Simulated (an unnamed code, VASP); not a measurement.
**Ta2NF2 in two plane-wave programs**

Wanted: the spread between two codes on one cell, functional and k mesh. The cell is taken from a series of runs on this material, whose earlier steps may have relaxed, scaled, displaced or heated it; both programs get it as it stands.

Method: plane waves, with VASP 6.6.1 beside it; PBE, in the unnamed code.

## 1. Starting point

The cell holds 5 atoms: 1 N, 2 Ta and 2 F. Its edges and angles: a = 3.100 Å, b = 3.100 Å, c = 20.000 Å, α = 90.0°, β = 90.0°, γ = 120.0°. Vacuum lies along c.

Structure file:

```
N Ta F
1.0
     3.10000    0.00000    0.00000
    -1.55000    2.68468    0.00000
     0.00000    0.00000   20.00000
N Ta F
1 2 2
Direct
  0.00000 0.00000 0.50000
  0.33333 0.66667 0.56000
  0.66667 0.33333 0.44000
  0.66667 0.33333 0.61750
  0.33333 0.66667 0.38250
```

## 2. VASP: single point, PBE, pair 1

A single point takes one fixed geometry, so differences don't come from the geometry; what else differs is listed under the comparison.

Lines of VASP's logs that name or quote its potential files are left out.

INCAR

```
SYSTEM = Ta2NF2
PREC = Accurate
ENCUT = 520
EDIFF = 1E-06
NELM = 120
ISMEAR = 0
SIGMA = 0.1
LREAL = .FALSE.
ALGO = Normal
GGA = PE
NBANDS = 26
LASPH = .TRUE.
LORBIT = 11
LWAVE = .FALSE.
LCHARG = .FALSE.
ISIF = 2
LDIPOL = .TRUE.
IDIPOL = 3
DIPOL = 0.5 0.5 0.5
LVHAR = .TRUE.
GGA_COMPAT = .FALSE.
NELMDL = -8
KPAR = 2
```

POSCAR

```
Ta2NF2
1.0
    3.1000000000      0.0000000000      0.0000000000
   -1.5500000000      2.6846800000      0.0000000000
    0.0000000000      0.0000000000     20.0000000000
N Ta F
1 2 2
Direct
    0.0000000000      0.0000000000      0.5000000000
    0.3333333333      0.6666666667      0.5600000000
    0.6666666667      0.3333333333      0.4400000000
    0.6666666667      0.3333333333      0.6175000000
    0.3333333333      0.6666666667      0.3825000000
```

KPOINTS

```
Automatic mesh
0
Gamma
6 6 1
0 0 0
```

PAW data sets: N, Ta_pv and F (PBE family, release 64).

The run is started by

```bash
$ mpirun -np 2 vasp_std
```

Numbers of over 12 decimals in the logs are rounded to 6 here.

What it wrote:

```text
[banner, memory and clock lines left out]
running    2 mpi-ranks, on    1 nodes
 distrk:  each k-point on    1 cores,    2 groups
 distr:  one band on    1 cores,    1 groups

 POSCAR found type information on POSCAR N TaF
 POSCAR found :  3 types and       5 ions
 LDA part: xc-table for (Slater+PW92), standard interpolation
 POSCAR, INCAR and KPOINTS ok, starting setup
 FFT: planning ... GRIDC
 FFT: planning ... GRID_SOFT
 FFT: planning ... GRID
 WAVECAR not read
 entering main loop
       N       E                     dE             d eps       ncg     rms          rms(c)
DAV:   1     0.398574611973E+03    0.39857E+03   -0.22300E+04   420   0.137E+03
DAV:   2    -0.139213814773E+02   -0.41250E+03   -0.40622E+03   448   0.382E+02
DAV:   3    -0.462972482872E+02   -0.32376E+02   -0.31918E+02   454   0.105E+02
DAV:   4    -0.472327045328E+02   -0.93546E+00   -0.90486E+00   486   0.164E+01
DAV:   5    -0.472573135918E+02   -0.24609E-01   -0.24165E-01   480   0.224E+00
DAV:   6    -0.472587276323E+02   -0.14140E-02   -0.14040E-02   496   0.387E-01
DAV:   7    -0.472588123763E+02   -0.84744E-04   -0.84110E-04   472   0.721E-02
DAV:   8    -0.472588188171E+02   -0.64408E-05   -0.64056E-05   440   0.150E-02    0.331E+01
DAV:   9    -0.417807052368E+02    0.54781E+01   -0.38205E+01   486   0.374E+01    0.149E+01
DAV:  10    -0.416402613944E+02    0.14044E+00   -0.20523E+00   424   0.864E+00    0.725E+00
DAV:  11    -0.415983626541E+02    0.41899E-01   -0.26725E-01   488   0.303E+00    0.844E-01
DAV:  12    -0.415876513514E+02    0.10711E-01   -0.91858E-02   440   0.126E+00    0.275E-01
DAV:  13    -0.415866082636E+02    0.10431E-02   -0.94658E-03   496   0.559E-01    0.131E-01
DAV:  14    -0.415859651419E+02    0.64312E-03   -0.18893E-03   496   0.224E-01    0.471E-02
[...]
DAV:  18    -0.415867234450E+02   -0.50289E-04   -0.17677E-05   440   0.172E-02    0.360E-03
DAV:  19    -0.415867777778E+02   -0.54333E-04   -0.74522E-06   326   0.948E-03    0.197E-03
DAV:  20    -0.415867880570E+02   -0.10279E-04   -0.44374E-06   302   0.328E-03    0.866E-04
DAV:  21    -0.415867925499E+02   -0.44929E-05   -0.28281E-06   310   0.397E-03    0.921E-04
DAV:  22    -0.415867974611E+02   -0.49112E-05   -0.10046E-06   302   0.287E-03    0.420E-04
DAV:  23    -0.415868024907E+02   -0.50296E-05   -0.50681E-07   294   0.132E-03    0.364E-04
DAV:  24    -0.415868054353E+02   -0.29446E-05   -0.19690E-07   260   0.984E-04    0.199E-04
DAV:  25    -0.415868063439E+02   -0.90865E-06   -0.11064E-07   244   0.685E-04
   1 F= -.41586806E+02 E0= -.41576578E+02  d E =-.204557E-01
```

OUTCAR, selected parts (step 2):

```text
ion  position               nearest neighbor table
   1  0.000  0.000  0.500-   2 2.15   3 2.15   3 2.15   2 2.15   3 2.15   2 2.15
   2  0.333  0.667  0.560-   4 2.13   4 2.13   4 2.13   1 2.15   1 2.15   1 2.15   3 2.99   3 2.99
                             3 2.99
   3  0.667  0.333  0.440-   5 2.13   5 2.13   5 2.13   1 2.15   1 2.15   1 2.15   2 2.99   2 2.99
                             2 2.99
   4  0.667  0.333  0.617-   2 2.13   2 2.13   2 2.13
   5  0.333  0.667  0.383-   3 2.13   3 2.13   3 2.13

  LATTYP: Found a hexagonal cell.
 ALAT       =     3.1000000000
 C/A-ratio  =     6.4516129032

 Subroutine GETGRP returns: Found 12 space group operations
 (whereof 12 operations were pure point group operations)

The static configuration has the point symmetry D_3d.

 Found      7 irreducible k-points:

   k-points           NKPTS =      7   k-points in BZ     NKDIM =      7   number of bands    NBANDS=     26

   dimension x,y,z NGX =    24 NGY =   24 NGZ =  150
   dimension x,y,z NGXF=    48 NGYF=   48 NGZF=  300

   ENCUT  =  520.0 eV  38.22 Ry    6.18 a.u.   5.76  5.76 37.19*2*pi/ulx,y,z

   NELECT =      41.0000    total number of electrons

 k-points in reciprocal lattice and weights: Automatic mesh
   0.00000000  0.00000000  0.00000000       0.028
   0.16666667  0.00000000  0.00000000       0.167
   0.33333333  0.00000000  0.00000000       0.167
   0.50000000  0.00000000  0.00000000       0.083
   0.16666667  0.16666667  0.00000000       0.167
   0.33333333  0.16666667  0.00000000       0.333
   0.33333333  0.33333333  0.00000000       0.056

 dipolmoment           0.000000      0.000000     -0.000000 electrons x Angstroem

 average (electrostatic) potential at core
       1 -70.4184       2 -43.6628       3 -43.6628       4 -83.2292       5 -83.2292

 E-fermi :   1.1889

 k-point     1 :       0.0000    0.0000    0.0000
  band No.  band energies     occupation
    ...
     19      -0.8031      2.00000
     20      -0.8031      2.00000
     21      -0.5336      2.00000
     22       0.7626      2.00000
     23       1.0328      1.97275
     24       1.7083      0.00000
     25       1.7083      0.00000
     26       2.3064      0.00000

 k-point     2 :       0.1667    0.0000    0.0000
  band No.  band energies     occupation
    ...
     18      -5.5999      2.00000
     19      -1.6780      2.00000
     20      -0.1934      2.00000
     21      -0.1023      2.00000
     22       1.1531      1.38741
     23       1.4315      0.00060
     24       1.8884      0.00000
     25       2.1305      0.00000
     26       2.2679      0.00000

 k-point     3 :       0.3333    0.0000    0.0000
  band No.  band energies     occupation
    ...
     17      -6.1688      2.00000
     18      -5.7355      2.00000
     19      -2.8626      2.00000
     20       0.8115      2.00000
     21       1.2024      0.84845
     22       1.5309      0.00000
     23       2.4519      0.00000
     24       2.8082      0.00000
     25       3.1002      0.00000
     26       3.4804      0.00000

  Total        7.9830966      7.9831040      4.2524037      0.0000000      0.0000000      0.0000000
  in kB       76.8418388     76.8419103     40.9318008      0.0000000      0.0000000      0.0000000
  external PRESSURE =      64.8718499 kB  Pullay stress =       0.0000000 kB

  energy-cutoff  :      520.00
  volume of cell :      166.45
      direct lattice vectors                 reciprocal lattice vectors
     3.100000000  0.000000000  0.000000000     0.322580645  0.186241936  0.000000000
    -1.550000000  2.684680000  0.000000000     0.000000000  0.372483871  0.000000000
     0.000000000  0.000000000 20.000000000     0.000000000  0.000000000  0.050000000

 POSITION                                       TOTAL-FORCE (eV/Angst)
 -----------------------------------------------------------------------------------
      0.00000      0.00000     10.00000         0.000000      0.000000      0.000000
     -0.00000      1.78979     11.20000         0.000000      0.000000     -4.334883
      1.55000      0.89489      8.80000        -0.000000      0.000000      4.334883
      1.55000      0.89489     12.35000        -0.000000      0.000000      3.145424
     -0.00000      1.78979      7.65000         0.000000     -0.000000     -3.145424
 -----------------------------------------------------------------------------------
    total drift:                                0.000000     -0.000000      0.000000

  FREE ENERGIE OF THE ION-ELECTRON SYSTEM (eV)
  ---------------------------------------------------
  free  energy   TOTEN  =       -41.5868063439 eV

  energy  without entropy=      -41.5663506309  energy(sigma->0) =      -41.57657849

 vacuum level on the upper side and lower side of the slab         3.649         3.649

 total charge
# of ion       s       p       d       tot
------------------------------------------
    1        1.231   2.552   0.000   3.783
    2        0.261   6.184   2.533   8.977
    3        0.261   6.184   2.533   8.977
    4        1.747   4.384   0.000   6.131
    5        1.747   4.384   0.000   6.131
--------------------------------------------------
tot          5.246  23.688   5.066  34.000

[... 3 further parts left out ...]
```

The run ends at a pressure of 6.49 GPa, with forces up to 4.3 eV/Å.

## 3. The unnamed code: single point, PBE, pair 1

The unnamed code runs on its default PAW (the set named soft_2) files.

The same cell, functional, mesh and smearing now go to the unnamed code, which takes its cutoff from its data sets.

input.yaml

```yaml
crystal:
  lattice:
    - [3.1, 0.0, 0.0]
    - [-1.55, 2.68468, 0.0]
    - [0.0, 0.0, 20.0]
  atoms:
    - { symbol: "N", position: [0.0, 0.0, 0.5] }
    - { symbol: Ta, position: [0.333333, 0.666667, 0.56] }
    - { symbol: Ta, position: [0.666667, 0.333333, 0.44] }
    - { symbol: F, position: [0.666667, 0.333333, 0.6175] }
    - { symbol: F, position: [0.333333, 0.666667, 0.3825] }
  periodic: [true, true, false]
kpoints:
  mp_grid: { grid: [6, 6, 1] }
hamiltonian:
  xc: pbe
scf:
  occupations: { method: gaussian, width: 0.1 }
output:
  forces: true
  stress: true
  eigenvalues: true
```

The run is started by

```bash
$ dft run input.yaml --threads 8 --pin off --max-ram 14336MiB --backend cpu --events-out ev --progress --plain --runs-dir out
```

What it wrote:

```text
Warning: crystal.periodic: the lattice vector that does not repeat stood 0.000° off the slab's normal, 20.000 Å along it as the deck builds it. The run solves the slab on a vector along the normal, 33.200 Å long, with every atom where it was (on the deck's vector they left 15.30 Å outside them, and the widest stretch free of ions among them is 1.20 Å). A fractional position that the run reports is one of the run's ce [...]
Warning: the atoms were moved onto the symmetric positions of the space group found under crystal.symmetry.tolerance 1.0e-5 (fractional; no operation is sought that the atoms, as they stand in a round, miss by more than twice it, and no atom is moved by as much as it), and the run uses the moved positions. Before a round's move an operation carried an atom to 3.10e-6 Å from where it should land, the largest such dist [...]
crystal.periodic: the lattice vector that does not repeat stood 0.000° off the slab's normal, 20.000 Å along it as the deck builds it. The run solves the slab on a vector along the normal, 33.200 Å long, with every atom where it was (on the deck's vector they left 15.30 Å outside them, and the widest stretch free of ions among them is 1.20 Å). A fractional position that the run reports is one of the run's cell, which [...]
Engine: dft, aarch64-unknown-linux-gnu
Pseudopotentials: kind: paw
Pseudopotential: N, paw, valence charge 5, recommended cutoff 420 eV (normal), N.paw
Pseudopotential: Ta, paw, valence charge 13, recommended cutoff 420 eV (normal), Ta.paw
Pseudopotential: F, paw, valence charge 7, recommended cutoff 420 eV (normal), F.paw
Functional definition: PBE
  parameter kappa = 0.804
  parameter beta = 0.066725
  exchange = pbe_x(kappa = kappa, mu = beta*pi^2/3)
  correlation = pbe_c(beta = beta)
Crystal: 5 atoms, lattice volume = 276.307 Å³
Basis set: ecut = 420 eV, 5403 PW (Γ), exchange–correlation on 48×48×450 points (8 copies of the dense FFT grid, shifted against one another)
Bands: 28, of which v1, the nominal top of the filled ones, is band 23 counted from 1 (22 counted from 0)
Symmetry: 12 space group operations
Space group: P-3m1 (ITA 164), of the structure as read, at distance tolerance 6.5e-5 Å
k-points: 7 of 36
Non-local potential: N, projectors of the file, l = 0: 2, l = 1: 2, l = 2: 1
Non-local potential: Ta, projectors of the file, l = 0: 3, l = 1: 2, l = 2: 2, l = 3: 1
Non-local potential: F, projectors of the file, l = 0: 2, l = 1: 2, l = 2: 1
PAW form: soft (Blöchl's): semilocal exchange-correlation on the pseudo side does not see the compensation charge
PAW one-centre angular grid: N, 110 points (default); XC on 64 Gauss nodes
PAW one-centre angular grid: Ta, 590 points (default); XC on 64 Gauss nodes
PAW one-centre angular grid: F, 110 points (default); XC on 64 Gauss nodes
Initial density: superposition of atomic densities (neutral atoms: chi_scale 0, normalization atom), corrected by the library's trained network
Initial wavefunctions: pseudopotential atomic-orbital guess
Functional: x = pbe(κ = 0.804, μ = 0.219515), c = pbe(β = 0.066725)
SCF iter   1: F=—  HF=-21865.692128 eV  |F-HF|=—  |Δ(HF+E_count)|=         —  Δρ=3.98e-3  dr2=7.94e-2  ethr=1.77e-3  ⟨swp⟩=11.7  Hψ=1456  notcnv=0
preconditioner: auto → LDOS  [insulator: Δε(μ)=0.138 eV  Ē_g=9.850 eV  σ=0.100 eV  W_gap=0.51  n_scr=20 (ndim 8)  ℏωp=11.2 eV  f_vac=0.775  D(μ)=4.47/eV (n_scr^D=18)  ε∞_Penn≈2.3  β→1.0]
SCF iter   2: F=—  HF=-21865.686032 eV  |F-HF|=—  |Δ(HF+E_count)|=   6.10e-3  Δρ=2.02e-3  dr2=1.72e-2  ethr=1.76e-4  ⟨swp⟩=3.6  Hψ=523  notcnv=0  defer=4
SCF iter   3: F=—  HF=-21865.683836 eV  |F-HF|=—  |Δ(HF+E_count)|=   2.20e-3  Δρ=6.53e-4  dr2=5.26e-3  ethr=3.83e-5  ⟨swp⟩=3.7  Hψ=433  notcnv=0  defer=4
SCF iter   4: F=—  HF=-21865.683364 eV  |F-HF|=—  |Δ(HF+E_count)|=   4.73e-4  Δρ=4.78e-4  dr2=9.31e-4  ethr=1.17e-5  ⟨swp⟩=3.3  Hψ=337  notcnv=0  defer=4
SCF iter   5: F=—  HF=-21865.683207 eV  |F-HF|=—  |Δ(HF+E_count)|=   1.57e-4  Δρ=8.66e-5  dr2=5.37e-5  ethr=2.07e-6  ⟨swp⟩=3.9  Hψ=469  notcnv=0  defer=4
SCF iter   6: F=—  HF=-21865.683221 eV  |F-HF|=—  |Δ(HF+E_count)|=   1.40e-5  Δρ=2.42e-5  dr2=1.31e-6  ethr=1.19e-7  ⟨swp⟩=4.1  Hψ=478  notcnv=0  defer=4
SCF iter   7: F=—  HF=-21865.683223 eV  |F-HF|=—  |Δ(HF+E_count)|=   2.18e-6  Δρ=8.05e-6  dr2=1.80e-7  ethr=2.91e-9  ⟨swp⟩=3.6  Hψ=410  notcnv=0  defer=4
SCF iter   8: F=-21865.683224 eV  HF=-21865.683223 eV  |F-HF|=3.79e-8  |Δ(HF+E_count)|=   3.88e-7  Δρ=2.63e-6  dr2=2.21e-8  ethr=2.22e-10  ⟨swp⟩=17.0  Hψ=1378  notcnv=0
SCF 1 converged in 8 iterations: F = -21865.683224 eV  dr2 = 2.21e-8
  greatest PAW one-centre occupation: 0.999 electrons in one spin orbital (limit 2), on the Ta atom at site 2 (counted from 0), in its partial waves of l = 0
SCF converged after 8 iterations
Free energy (F): -21865.683224 eV
Harris-Foulkes:  -21865.683223 eV  (|F-HF|=3.79e-8)
Internal energy: -21865.662895 eV  (E = F + TS)
E sigma→0 (E₀):  -21865.673059 eV
Entropy (-TS):   -0.020329 eV (-4.066 meV/atom)
Fermi energy:    -2.438925 eV
--- Per-component energies (eV) ---
  E_band       = -1153.564779
  E_kinetic    = 1291.269412
  E_local      = -142983.191893  (includes V_loc(G=0)·N_el)
  E_nonlocal   = 223.276996
  E_hartree    = 70693.665937
  E_xc         = -659.215997
  E_vxc        = -692.730678  (∫ρ·V_xc dr)
  E_paw        = -17323.573259  (= ΣΔE_a)
  E_vpaw       = -379.513706  (= ΣTr[D̂ρ^β])
  E_aug_tail   = 0.004713  (compensation charges beyond the density's cutoff)
  E_ewald      = 66892.101197
  E_smearing   = -0.020329  (= −TS)
  E_closure    = 0.000000  (closes the sum)
  Σ components = -21865.683224   (vs F -21865.683224, Δ=0.00e0)
--- Forces (eV/Å), atoms counted from 1 ---
  atom   1  N      0.00000000    -0.00000000     0.00000000
  atom   2  Ta     0.00000000     0.00000000    -4.33929264
  atom   3  Ta     0.00000000    -0.00000000     4.33929264
  atom   4  F     -0.00000000     0.00000000     3.09096041
  atom   5  F     -0.00000000     0.00000000    -3.09096041
  max |Σ_I F_I| component: 4.44e-16 eV/Å
--- 2D stress c σ (N/m, compression-positive) ---
       14.836335       0.000000       0.000000
        0.000000      14.836335       0.000000
        0.000000       0.000000       0.000000
  P = ½ c Tr σ = 14.8363 N/m
--- Band table (eV; the first three rows and the last of 7) ---
  k-point 0: bands = [... 19 lower, -9.0029, -4.4177, -4.4177, -4.1547, -2.8755, -2.6047, -1.9138, -1.9138, ... 1 higher]
  k-point 1: bands = [... 19 lower, -9.2208, -5.2951, -3.8142, -3.7176, -2.4774, -2.1955, -1.7379, -1.4897, ... 1 higher]
  k-point 2: bands = [... 19 lower, -9.3579, -6.4807, -2.8158, -2.4223, -2.0858, -1.1669, -0.8234, -0.5141, ... 1 higher]
  k-point 6: bands = [... 19 lower, -9.9239, -3.9844, -3.3692, -3.3692, -1.7759, -1.0669, -1.0669, 0.8708, ... 1 higher]
```

The job ended after 1.6 s (8 threads of Arm Neoverse V2, shared host; peak memory 0.61 GiB).

## 4. Comparison

Known differences besides the potentials themselves: the unnamed code cuts the interaction across the vacuum, VASP repeats the sheet with a dipole correction (LDIPOL); the data sets hold 45 valence electrons in the unnamed code (on its default PAW (the set named soft_2) files) and 41 in VASP; the cutoff is 420 eV in the unnamed code and 520 eV in VASP. Total energies have different zeros and are not compared.

Forces (eV/Å; atoms numbered as in POSCAR):

```tsv
atom	unnamed code x, y, z	VASP x, y, z
N1	0.000, 0.000, 0.000	0.000, 0.000, 0.000
Ta2	0.000, 0.000, -4.339	0.000, 0.000, -4.335
Ta3	0.000, 0.000, 4.339	0.000, 0.000, 4.335
F4	0.000, 0.000, 3.091	0.000, 0.000, 3.145
F5	0.000, 0.000, -3.091	0.000, 0.000, -3.145
```

The forces differ by 20 meV/Å r.m.s., which is 1.0 % of the r.m.s. force of 1.956 eV/Å (both taken over all components). Where the cell holds vacuum, a pressure given here is an average over it and none of the material.

[end of part 1 of 2]

[Lines on the potential files, build, host, timing and source positions are cut from VASP's logs without a mark.]

[Logs are printed without paths, hosts, clocks, repeated set-up lines and the standing remarks that a program may print on its own settings, such as how far it seeks lower states.]

[Hosts, paths, dates, database ids (printed as entryN), source tags and the programs' standing remarks are cut or masked in the printed files.]

[VASP runs that did not converge can be left out without a line of their own.]
